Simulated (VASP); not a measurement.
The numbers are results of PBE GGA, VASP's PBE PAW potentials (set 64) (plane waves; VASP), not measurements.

The input files of a VASP run:

INCAR:
```
! general
SYSTEM =FeS
PREC   =Accurate
ENCUT  =300   ! plane-wave cut-off (eV)
LREAL  =.FALSE.
LASPH  =.TRUE.

! electronic loop
EDIFF  =1E-6
NELM   =100
ALGO   =Normal   ! blocked Davidson
LMAXMIX=4   ! l cut-off of mixed one-centre charges

! smearing
ISMEAR =0   ! Gaussian
SIGMA  =0.136   ! width (eV)

! functional
GGA    =PE

! spin
ISPIN  =2   ! spin-polarised
MAGMOM =2*4.0 2*0.0

! ions
ISIF   =2

! output
LWAVE  =.FALSE.
LCHARG =.FALSE.
LORBIT =11   ! lm-projected
```

**POSCAR**
```
FeS
1
    3.4450000000     0.0000000000     0.0000000000
   -1.7225000000     2.9834580000     0.0000000000
    0.0000000000     0.0000000000     5.7630000000
Fe S
2 2
Direct
 -0.0143340000  -0.0128730000  -0.0055300000
 -0.0043430000   0.0110980000   0.4947410000
  0.3495100000   0.6686970000   0.2437070000
  0.6691670000   0.3330780000   0.7670820000
```

**KPOINTS**
```
Automatic mesh
0
Gamma
6 6 3
0 0 0
```

POTCAR, in this order: Fe S (PBE.64 set). Program: vasp_std.

Output

OUTCAR:
```
 ion  position               nearest neighbor table
   1  0.986  0.987  0.994-   4 2.35   4 2.37   3 2.38   4 2.42   3 2.49   3 2.49   2 2.88   2 2.88
  LATTYP: Found a hexagonal cell.
 ALAT       =     3.4450000000
 C/A-ratio  =     1.6728592163
 Subroutine PRICEL returns:
 Original cell was already a primitive cell.
 Subroutine GETGRP returns: Found  1 space group operations
The static configuration has the point symmetry C_1 .
The dynamic configuration has the point symmetry C_1 .
The overall configuration has the point symmetry C_1 .
 Subroutine INISYM returns: Found  1 space group operations
 Subroutine IBZKPT returns following result:
 Found     56 irreducible k-points:

 Following reciprocal coordinates:
            Coordinates               Weight
  0.000000  0.000000  0.000000      1.000000
  0.166667  0.000000  0.000000      2.000000
  0.000000  0.166667  0.000000      2.000000
 -0.166667  0.166667  0.000000      2.000000
  0.333333 -0.000000  0.000000      2.000000
  0.000000  0.333333  0.000000      2.000000
 -0.333333  0.333333  0.000000      2.000000
  0.500000  0.000000  0.000000      1.000000
  0.000000  0.500000  0.000000      1.000000
  0.500000  0.500000  0.000000      1.000000
  0.166667  0.166667  0.000000      2.000000
 -0.166667  0.333333  0.000000      2.000000
 -0.333333  0.166667  0.000000      2.000000
  0.333333  0.166667  0.000000      2.000000
 -0.166667  0.500000  0.000000      2.000000
  0.500000  0.333333  0.000000      2.000000
 -0.333333  0.500000  0.000000      2.000000
  0.166667  0.333333  0.000000      2.000000
  0.500000 -0.166667  0.000000      2.000000
  0.333333  0.333333  0.000000      2.000000
  0.000000  0.000000  0.333333      2.000000
  0.166667  0.000000  0.333333      2.000000
  0.000000  0.166667  0.333333      2.000000
 -0.166667  0.166667  0.333333      2.000000
 -0.166667  0.000000  0.333333      2.000000
  0.000000 -0.166667  0.333333      2.000000
  0.166667 -0.166667  0.333333      2.000000
  0.333333 -0.000000  0.333333      2.000000
  0.000000  0.333333  0.333333      2.000000
 -0.333333  0.333333  0.333333      2.000000
 -0.333333  0.000000  0.333333      2.000000
  0.000000 -0.333333  0.333333      2.000000
  0.333333 -0.333333  0.333333      2.000000
  0.500000  0.000000  0.333333      2.000000
  0.000000  0.500000  0.333333      2.000000
  0.500000  0.500000  0.333333      2.000000
  0.166667  0.166667  0.333333      2.000000
 -0.166667  0.333333  0.333333      2.000000
 -0.333333  0.166667  0.333333      2.000000
 -0.166667 -0.166667  0.333333      2.000000
   k-points           NKPTS =     56   k-points in BZ     NKDIM =     56   number of bands    NBANDS=     22
   number of dos      NEDOS =    301   number of ions     NIONS =      4
   total plane-waves  NPLWV =  14400
   dimension x,y,z NGX =    20 NGY =   20 NGZ =   36
   dimension x,y,z NGXF=    40 NGYF=   40 NGZF=   72
   ions per type =               2   2
   PREC   = accura    normal or accurate (medium, high low for compatibility)
   ISTART =      0    job   : 0-new  1-cont  2-samecut
   ICHARG =      2    charge: 1-file 2-atom 10-const
   ISPIN  =      2    spin polarized calculation?
   LNONCOLLINEAR =      F non collinear calculations
   LSORBIT =      F    spin-orbit coupling
   INIWAV =      1    electr: 0-lowe 1-rand  2-diag
   ENCUT  =  300.0 eV  22.05 Ry    4.70 a.u.   4.87  4.87  8.14*2*pi/ulx,y,z
   NELM   =    100;   NELMIN=  2; NELMDL= -5     # of ELM steps
   EDIFF  = 0.1E-05   stopping-criterion for ELM
   LREAL  =      F    real-space projection
   NLSPLINE    = F    spline interpolate recip. space projectors
...
```

**OSZICAR**
```
...
DAV:  12    -0.254258970984E+02   -0.14556E-02   -0.12470E-02  7828   0.209E+00    0.551E-01
DAV:  13    -0.254270778077E+02   -0.11807E-02   -0.49576E-03  7634   0.766E-01    0.299E-01
DAV:  14    -0.254271531075E+02   -0.75300E-04   -0.17240E-03  6900   0.449E-01    0.166E-01
DAV:  15    -0.254271912527E+02   -0.38145E-04   -0.44742E-04  7676   0.215E-01    0.129E-01
DAV:  16    -0.254272275893E+02   -0.36337E-04   -0.22476E-04  7684   0.211E-01    0.108E-01
DAV:  17    -0.254272842416E+02   -0.56652E-04   -0.97810E-05  7426   0.974E-02    0.854E-02
DAV:  18    -0.254273418086E+02   -0.57567E-04   -0.18232E-04  7632   0.197E-01    0.794E-02
DAV:  19    -0.254273872614E+02   -0.45453E-04   -0.55592E-05  7752   0.893E-02    0.799E-02
DAV:  20    -0.254273457250E+02    0.41536E-04   -0.30550E-05  7364   0.965E-02    0.769E-02
DAV:  21    -0.254271439899E+02    0.20174E-03   -0.50293E-04  7486   0.387E-01    0.827E-02
DAV:  22    -0.254273323281E+02   -0.18834E-03   -0.44055E-04  7240   0.383E-01    0.729E-02
DAV:  23    -0.254276629178E+02   -0.33059E-03   -0.91001E-03  7434   0.165E+00    0.112E-01
DAV:  24    -0.254280202420E+02   -0.35732E-03   -0.10159E-03  7286   0.411E-01    0.922E-02
DAV:  25    -0.254285283509E+02   -0.50811E-03   -0.24964E-03  7504   0.857E-01    0.121E-01
DAV:  26    -0.254287668631E+02   -0.23851E-03   -0.38853E-04  7264   0.151E-01    0.146E-01
DAV:  27    -0.254290111816E+02   -0.24432E-03   -0.24520E-04  7464   0.271E-01    0.188E-01
DAV:  28    -0.254294390738E+02   -0.42789E-03   -0.79184E-04  7680   0.477E-01    0.282E-01
DAV:  29    -0.254288428783E+02    0.59620E-03   -0.10747E-03  7292   0.579E-01    0.261E-01
DAV:  30    -0.254286395773E+02    0.20330E-03   -0.34987E-04  7746   0.277E-01    0.221E-01
DAV:  31    -0.254266394401E+02    0.20001E-02   -0.12404E-02  7354   0.191E+00    0.145E-01
DAV:  32    -0.254258662899E+02    0.77315E-03   -0.11326E-02  7776   0.160E+00    0.178E-01
DAV:  33    -0.254253668433E+02    0.49945E-03   -0.58379E-03  7878   0.113E+00    0.278E-01
DAV:  34    -0.254261646692E+02   -0.79783E-03   -0.88826E-04  7232   0.431E-01    0.273E-01
DAV:  35    -0.254262593644E+02   -0.94695E-04   -0.85885E-05  7752   0.109E-01    0.253E-01
DAV:  36    -0.254263381960E+02   -0.78832E-04   -0.48562E-05  7610   0.106E-01    0.258E-01
DAV:  37    -0.254266835066E+02   -0.34531E-03   -0.11709E-03  7418   0.608E-01    0.227E-01
DAV:  38    -0.254269734943E+02   -0.28999E-03   -0.92510E-03  7528   0.166E+00    0.147E-01
DAV:  39    -0.254276498396E+02   -0.67635E-03   -0.30952E-03  7818   0.678E-01    0.110E-01
DAV:  40    -0.254280271059E+02   -0.37727E-03   -0.84451E-04  7692   0.445E-01    0.123E-01
DAV:  41    -0.254282173711E+02   -0.19027E-03   -0.25261E-04  7794   0.192E-01    0.129E-01
DAV:  42    -0.254282717189E+02   -0.54348E-04   -0.29478E-05  7042   0.633E-02    0.133E-01
DAV:  43    -0.254282698545E+02    0.18644E-05   -0.19398E-06  4202   0.125E-02    0.133E-01
DAV:  44    -0.254281345298E+02    0.13532E-03   -0.10189E-04  7330   0.174E-01    0.128E-01
DAV:  45    -0.254282863554E+02   -0.15183E-03   -0.12135E-04  7160   0.198E-01    0.134E-01
DAV:  46    -0.254280880486E+02    0.19831E-03   -0.19917E-04  6976   0.256E-01    0.130E-01
DAV:  47    -0.254281389234E+02   -0.50875E-04   -0.13727E-05  6388   0.537E-02    0.131E-01
DAV:  48    -0.254277260105E+02    0.41291E-03   -0.97719E-04  7352   0.545E-01    0.125E-01
DAV:  49    -0.254263955680E+02    0.13304E-02   -0.90929E-03  7532   0.159E+00    0.161E-01
DAV:  50    -0.254263532149E+02    0.42353E-04   -0.36926E-03  7806   0.794E-01    0.200E-01
DAV:  51    -0.254268832137E+02   -0.53000E-03   -0.84987E-04  7354   0.476E-01    0.169E-01
DAV:  52    -0.254269525005E+02   -0.69287E-04   -0.12051E-04  7782   0.134E-01    0.150E-01
DAV:  53    -0.254268220281E+02    0.13047E-03   -0.18947E-04  7408   0.238E-01    0.151E-01
DAV:  54    -0.254267288938E+02    0.93134E-04   -0.14010E-04  7704   0.173E-01    0.154E-01
DAV:  55    -0.254263109862E+02    0.41791E-03   -0.10380E-03  7514   0.551E-01    0.176E-01
DAV:  56    -0.254267529875E+02   -0.44200E-03   -0.11855E-03  7248   0.633E-01    0.147E-01
DAV:  57    -0.254269493448E+02   -0.19636E-03   -0.68854E-04  7596   0.404E-01    0.118E-01
DAV:  58    -0.254271836377E+02   -0.23429E-03   -0.16706E-03  7586   0.687E-01    0.912E-02
DAV:  59    -0.254273602250E+02   -0.17659E-03   -0.42085E-04  7808   0.229E-01    0.781E-02
DAV:  60    -0.254275266143E+02   -0.16639E-03   -0.58531E-04  7526   0.412E-01    0.790E-02
DAV:  61    -0.254276596733E+02   -0.13306E-03   -0.29419E-04  7800   0.225E-01    0.830E-02
DAV:  62    -0.254278560358E+02   -0.19636E-03   -0.57888E-04  7528   0.401E-01    0.933E-02
DAV:  63    -0.254278953908E+02   -0.39355E-04   -0.81230E-05  5504   0.668E-02    0.962E-02
DAV:  64    -0.254278939775E+02    0.14133E-05   -0.79396E-07  3720   0.841E-03    0.963E-02
DAV:  65    -0.254278996289E+02   -0.56514E-05   -0.42511E-07  2980   0.120E-02    0.964E-02
DAV:  66    -0.254279259847E+02   -0.26356E-04   -0.73507E-06  4746   0.458E-02    0.977E-02
DAV:  67    -0.254279274687E+02   -0.14840E-05   -0.11976E-06  2866   0.791E-03    0.982E-02
DAV:  68    -0.254279217445E+02    0.57242E-05   -0.41435E-07  2554   0.120E-02    0.983E-02
DAV:  69    -0.254279463163E+02   -0.24572E-04   -0.49667E-06  3678   0.407E-02    0.990E-02
DAV:  70    -0.254279485970E+02   -0.22807E-05   -0.87445E-07  2622   0.719E-03    0.994E-02
DAV:  71    -0.254279905225E+02   -0.41925E-04   -0.16587E-05  7028   0.667E-02    0.101E-01
DAV:  72    -0.254279306414E+02    0.59881E-04   -0.28213E-05  6890   0.942E-02    0.100E-01
DAV:  73    -0.254277889555E+02    0.14169E-03   -0.18306E-04  7494   0.224E-01    0.958E-02
DAV:  74    -0.254277927761E+02   -0.38205E-05   -0.21859E-05  6758   0.349E-02    0.914E-02
DAV:  75    -0.254277996280E+02   -0.68519E-05   -0.53614E-07  2918   0.110E-02    0.910E-02
DAV:  76    -0.254278181283E+02   -0.18500E-04   -0.33539E-06  3296   0.315E-02    0.912E-02
DAV:  77    -0.254277928166E+02    0.25312E-04   -0.56953E-06  3808   0.487E-02    0.910E-02
DAV:  78    -0.254278095552E+02   -0.16739E-04   -0.20539E-06  2504   0.284E-02    0.910E-02
DAV:  79    -0.254278336269E+02   -0.24072E-04   -0.76593E-06  4216   0.420E-02    0.922E-02
DAV:  80    -0.254278369753E+02   -0.33484E-05   -0.15736E-06  2938   0.959E-03    0.926E-02
DAV:  81    -0.254277970869E+02    0.39888E-04   -0.15837E-05  5790   0.695E-02    0.915E-02
DAV:  82    -0.254276561849E+02    0.14090E-03   -0.20374E-04  7460   0.239E-01    0.884E-02
DAV:  83    -0.254275904393E+02    0.65746E-04   -0.11378E-04  7806   0.148E-01    0.841E-02
DAV:  84    -0.254275866610E+02    0.37783E-05   -0.13011E-05  5910   0.361E-02    0.819E-02
DAV:  85    -0.254275716557E+02    0.15005E-04   -0.39974E-06  3748   0.328E-02    0.816E-02
DAV:  86    -0.254281329393E+02   -0.56128E-03   -0.10607E-02  7300   0.179E+00    0.159E-01
DAV:  87    -0.254287736680E+02   -0.64073E-03   -0.10432E-03  5566   0.216E-01    0.151E-01
DAV:  88    -0.254287587926E+02    0.14875E-04   -0.22836E-05  6738   0.574E-02    0.150E-01
DAV:  89    -0.254287103474E+02    0.48445E-04   -0.83900E-06  5106   0.468E-02    0.148E-01
DAV:  90    -0.254284689802E+02    0.24137E-03   -0.22606E-04  7374   0.253E-01    0.138E-01
DAV:  91    -0.254285063488E+02   -0.37369E-04   -0.20959E-05  5318   0.366E-02    0.134E-01
DAV:  92    -0.254284747086E+02    0.31640E-04   -0.47573E-06  3876   0.400E-02    0.133E-01
DAV:  93    -0.254284703759E+02    0.43327E-05   -0.12779E-06  2670   0.954E-03    0.132E-01
DAV:  94    -0.254284904293E+02   -0.20053E-04   -0.17702E-06  2480   0.263E-02    0.133E-01
DAV:  95    -0.254285038479E+02   -0.13419E-04   -0.10807E-06  2496   0.163E-02    0.133E-01
DAV:  96    -0.254293489829E+02   -0.84513E-03   -0.36450E-03  7334   0.103E+00    0.193E-01
DAV:  97    -0.254295303211E+02   -0.18134E-03   -0.33384E-04  5450   0.126E-01    0.196E-01
DAV:  98    -0.254295204027E+02    0.99184E-05   -0.40332E-06  5080   0.185E-02    0.196E-01
DAV:  99    -0.254295275394E+02   -0.71367E-05   -0.34737E-07  3202   0.101E-02    0.197E-01
DAV: 100    -0.254296054431E+02   -0.77904E-04   -0.14966E-05  6562   0.614E-02
   1 F= -.25429605E+02 E0= -.25402706E+02  d E =-.537992E-01  mag=     5.3111
```

File OUTCAR:
```
------------------------ aborting loop EDIFF was not reached (unconverged)  ----------------------------
  FORCE on cell =-STRESS in cart. coord.  units (eV):
  Direction    XX          YY          ZZ          XY          YZ          ZX
  --------------------------------------------------------------------------------------
  Total       -3.7353051     -3.5695899     -3.9073692      0.0036167      0.0130936      0.0172042
  in kB     -101.0366387    -96.5541906   -105.6908187      0.0978285      0.3541713      0.4653574
  external PRESSURE =    -101.0938827 kB  Pullay stress =       0.0000000 kB
  volume of cell :       59.23
      direct lattice vectors                 reciprocal lattice vectors
     3.445000000  0.000000000  0.000000000     0.290275762  0.167590762  0.000000000
    -1.722500000  2.983458000  0.000000000     0.000000000  0.335181524  0.000000000
     0.000000000  0.000000000  5.763000000     0.000000000  0.000000000  0.173520736
 POSITION                                       TOTAL-FORCE (eV/Angst)
 -----------------------------------------------------------------------------------
      1.69529      2.94505      5.73113         0.252180      0.114358      0.048051
      3.41092      0.03311      2.85119         0.170498      0.011450      0.065269
      0.05223      1.99503      1.40448        -0.311940     -0.052122     -0.123225
      1.73155      0.99372      4.42069        -0.110738     -0.073686      0.009905
 -----------------------------------------------------------------------------------
    total drift:                               -0.000939     -0.000539     -0.000928
  FREE ENERGIE OF THE ION-ELECTRON SYSTEM (eV)
  ---------------------------------------------------
  free  energy   TOTEN  =       -25.4296054431 eV

  energy  without entropy=      -25.3758062378  energy(sigma->0) =      -25.40270584

 total charge

# of ion       s       p       d       tot
------------------------------------------
    1        0.330   0.410   6.299   7.038
    2        0.300   0.342   6.211   6.853
    3        1.333   2.342   0.000   3.674
    4        1.333   2.338   0.000   3.671
--------------------------------------------------
tot          3.295   5.431  12.510  21.236

 magnetization (x)

# of ion       s       p       d       tot
------------------------------------------
    1        0.022   0.025   1.717   1.764
    2        0.027   0.016   2.719   2.762
    3        0.025   0.033   0.000   0.057
    4        0.025   0.026   0.000   0.051
--------------------------------------------------
tot          0.099   0.100   4.435   4.634
```
(Selected blocks of OUTCAR.)

stdout:
```
...
DAV:  81    -0.254277970869E+02    0.39888E-04   -0.15837E-05  5790   0.695E-02    0.915E-02
DAV:  82    -0.254276561849E+02    0.14090E-03   -0.20374E-04  7460   0.239E-01    0.884E-02
DAV:  83    -0.254275904393E+02    0.65746E-04   -0.11378E-04  7806   0.148E-01    0.841E-02
DAV:  84    -0.254275866610E+02    0.37783E-05   -0.13011E-05  5910   0.361E-02    0.819E-02
DAV:  85    -0.254275716557E+02    0.15005E-04   -0.39974E-06  3748   0.328E-02    0.816E-02
DAV:  86    -0.254281329393E+02   -0.56128E-03   -0.10607E-02  7300   0.179E+00    0.159E-01
DAV:  87    -0.254287736680E+02   -0.64073E-03   -0.10432E-03  5566   0.216E-01    0.151E-01
DAV:  88    -0.254287587926E+02    0.14875E-04   -0.22836E-05  6738   0.574E-02    0.150E-01
DAV:  89    -0.254287103474E+02    0.48445E-04   -0.83900E-06  5106   0.468E-02    0.148E-01
DAV:  90    -0.254284689802E+02    0.24137E-03   -0.22606E-04  7374   0.253E-01    0.138E-01
DAV:  91    -0.254285063488E+02   -0.37369E-04   -0.20959E-05  5318   0.366E-02    0.134E-01
DAV:  92    -0.254284747086E+02    0.31640E-04   -0.47573E-06  3876   0.400E-02    0.133E-01
DAV:  93    -0.254284703759E+02    0.43327E-05   -0.12779E-06  2670   0.954E-03    0.132E-01
DAV:  94    -0.254284904293E+02   -0.20053E-04   -0.17702E-06  2480   0.263E-02    0.133E-01
DAV:  95    -0.254285038479E+02   -0.13419E-04   -0.10807E-06  2496   0.163E-02    0.133E-01
DAV:  96    -0.254293489829E+02   -0.84513E-03   -0.36450E-03  7334   0.103E+00    0.193E-01
DAV:  97    -0.254295303211E+02   -0.18134E-03   -0.33384E-04  5450   0.126E-01    0.196E-01
DAV:  98    -0.254295204027E+02    0.99184E-05   -0.40332E-06  5080   0.185E-02    0.196E-01
DAV:  99    -0.254295275394E+02   -0.71367E-05   -0.34737E-07  3202   0.101E-02    0.197E-01
DAV: 100    -0.254296054431E+02   -0.77904E-04   -0.14966E-05  6562   0.614E-02

 -----------------------------------------------------------------------------
|                                                                             |
|           W    W    AA    RRRRR   N    N  II  N    N   GGGG   !!!           |
|           W    W   A  A   R    R  NN   N  II  NN   N  G    G  !!!           |
|           W    W  A    A  R    R  N N  N  II  N N  N  G       !!!           |
|           W WW W  AAAAAA  RRRRR   N  N N  II  N  N N  G  GGG   !            |
|           WW  WW  A    A  R   R   N   NN  II  N   NN  G    G                |
|           W    W  A    A  R    R  N    N  II  N    N   GGGG   !!!           |
|                                                                             |
|     The electronic self-consistency was not achieved in the given           |
|     number of steps (NELM). The forces and other quantities evaluated       |
|     might not be reliable so examine the results carefully. If you find     |
|     spurious results, we suggest increasing NELM, if you were close to      |
|     convergence or switching to a different ALGO or adjusting the           |
|     density mixing parameters otherwise.                                    |
|                                                                             |
 -----------------------------------------------------------------------------

   1 F= -.25429605E+02 E0= -.25402706E+02  d E =-.537992E-01  mag=     5.3111
```

Convergence was not reached.

At this cut-off the stress carries a Pulay error, which pulls relaxed volumes low. The moments were started parallel, and other spin orders were not tried in this run.

The structure comes from a measured FeS entry (P6_3/mmc) of the Crystallography Open Database, whose conditions weren't checked. The cell was not relaxed at this level, atoms are displaced from their ideal sites. The k-mesh is coarse (spacing up to 0.36 per Å, 2π included), so the numbers may not be converged in it.
